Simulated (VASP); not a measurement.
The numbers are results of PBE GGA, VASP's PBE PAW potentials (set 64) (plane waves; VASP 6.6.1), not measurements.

The input files of a VASP run:

**INCAR**
```
! general
SYSTEM     = MnPt3
PREC       = Accurate
ENCUT      = 400
LREAL      = .FALSE.
LASPH      = .TRUE.

! electronic loop
EDIFF      = 1E-7
NELM       = 100
ALGO       = Normal
LMAXMIX    = 6

! smearing
ISMEAR     = -5

! functional
GGA        = PE
GGA_COMPAT = .FALSE.

! spin
ISPIN      = 2

! output
LWAVE      = .FALSE.
LCHARG     = .TRUE.
LORBIT     = 10
```

KPOINTS:
```
Automatic mesh
0
Gamma
9 9 9
0 0 0
```

File POSCAR:
```
MnPt3
1
    3.9231565485     0.0000000000    -0.0000000000
    0.0000000000     3.9231565485    -0.0000000000
   -0.0000000000     0.0000000000     3.9231565485
Mn Pt
1 3
Direct
  0.0000000000   0.0000000000   0.0000000000
  0.0000000000   0.5000000000   0.5000000000
  0.5000000000   0.0000000000   0.5000000000
  0.5000000000   0.5000000000   0.0000000000
```

POTCAR, in this order: Mn_pv Pt (PBE.64 set). Program: vasp_std. The INCAR's line for the spin-polarised start is left out here.

The run wrote:

File OSZICAR:
```
       N       E                     dE             d eps       ncg     rms          rms(c)
DAV:   1     0.303441116133E+03    0.30344E+03   -0.19657E+04  4100   0.138E+03
DAV:   2    -0.135749189206E+02   -0.31702E+03   -0.30355E+03  4042   0.368E+02
DAV:   3    -0.305596091360E+02   -0.16985E+02   -0.15937E+02  4340   0.848E+01
DAV:   4    -0.309600830526E+02   -0.40047E+00   -0.39776E+00  4087   0.129E+01
DAV:   5    -0.309667803570E+02   -0.66973E-02   -0.67264E-02  4025   0.179E+00    0.236E+01
DAV:   6    -0.370969620494E+02   -0.61302E+01   -0.72009E+01  4213   0.617E+01    0.422E+01
DAV:   7    -0.284859023017E+02    0.86111E+01   -0.35319E+01  4476   0.776E+01    0.131E+01
DAV:   8    -0.284999845048E+02   -0.14082E-01   -0.25449E+00  3821   0.117E+01    0.632E+00
DAV:   9    -0.286952634748E+02   -0.19528E+00   -0.31790E-01  4553   0.464E+00    0.328E+00
DAV:  10    -0.287017328999E+02   -0.64694E-02   -0.26384E-02  4045   0.144E+00    0.145E+00
DAV:  11    -0.286988818608E+02    0.28510E-02   -0.22478E-02  4291   0.108E+00    0.548E-01
DAV:  12    -0.287008682209E+02   -0.19864E-02   -0.20751E-03  4012   0.383E-01    0.225E-01
DAV:  13    -0.287009097840E+02   -0.41563E-04   -0.26471E-04  4225   0.167E-01    0.976E-02
DAV:  14    -0.287009947434E+02   -0.84959E-04   -0.73227E-05  4566   0.834E-02    0.304E-02
DAV:  15    -0.287010222857E+02   -0.27542E-04   -0.21572E-05  4646   0.365E-02    0.125E-02
DAV:  16    -0.287010091258E+02    0.13160E-04   -0.28514E-06  4092   0.161E-02    0.347E-03
DAV:  17    -0.287010084396E+02    0.68622E-06   -0.20191E-07  2856   0.370E-03    0.143E-03
DAV:  18    -0.287010105044E+02   -0.20649E-05   -0.27241E-08  1914   0.131E-03    0.778E-04
DAV:  19    -0.287010104850E+02    0.19431E-07   -0.13514E-08  1917   0.115E-03
   1 F= -.28701010E+02 E0= -.28701010E+02  d E =0.000000E+00  mag=     4.2113
```

### OUTCAR
```
------------------------ aborting loop because EDIFF is reached ----------------------------------------
  FORCE on cell =-STRESS in cart. coord.  units (eV):
  Direction    XX          YY          ZZ          XY          YZ          ZX
  --------------------------------------------------------------------------------------
  Total       -0.0316529     -0.0316529     -0.0316529      0.0000000      0.0000000     -0.0000000
  in kB       -0.8398799     -0.8398799     -0.8398799      0.0000000      0.0000000     -0.0000000
  external PRESSURE =      -0.8398799 kB  Pullay stress =       0.0000000 kB
  volume of cell :       60.38
      direct lattice vectors                 reciprocal lattice vectors
     3.923156549  0.000000000  0.000000000     0.254896787  0.000000000  0.000000000
     0.000000000  3.923156549  0.000000000     0.000000000  0.254896787  0.000000000
     0.000000000  0.000000000  3.923156549     0.000000000  0.000000000  0.254896787
 POSITION                                       TOTAL-FORCE (eV/Angst)
 -----------------------------------------------------------------------------------
      0.00000      0.00000      0.00000         0.000000      0.000000      0.000000
      0.00000      1.96158      1.96158         0.000000      0.000000      0.000000
      1.96158      0.00000      1.96158         0.000000      0.000000      0.000000
      1.96158      1.96158      0.00000         0.000000      0.000000      0.000000
 -----------------------------------------------------------------------------------
    total drift:                               -0.000000      0.000000      0.000000
  FREE ENERGIE OF THE ION-ELECTRON SYSTEM (eV)
  ---------------------------------------------------
  free  energy   TOTEN  =       -28.7010104850 eV

  energy  without entropy=      -28.7010104850  energy(sigma->0) =      -28.70101048

 total charge

# of ion       s       p       d       tot
------------------------------------------
    1        0.285   6.237   4.943  11.466
    2        0.665   0.605   8.033   9.302
    3        0.665   0.605   8.033   9.302
    4        0.665   0.605   8.033   9.302
--------------------------------------------------
tot          2.281   8.051  29.040  39.372

 magnetization (x)

# of ion       s       p       d       tot
------------------------------------------
    1        0.019   0.031   3.725   3.774
    2       -0.020  -0.033   0.157   0.104
    3       -0.020  -0.033   0.157   0.104
    4       -0.020  -0.033   0.157   0.104
--------------------------------------------------
tot         -0.042  -0.070   4.197   4.086
```
(Selected blocks of OUTCAR.)

The run has a spin-polarised start. Other spin orders were not tried in this run.

The structure comes from a computed database's MnPt3 entry (Pm-3m); how it stands against other phases isn't given here. It was relaxed first.
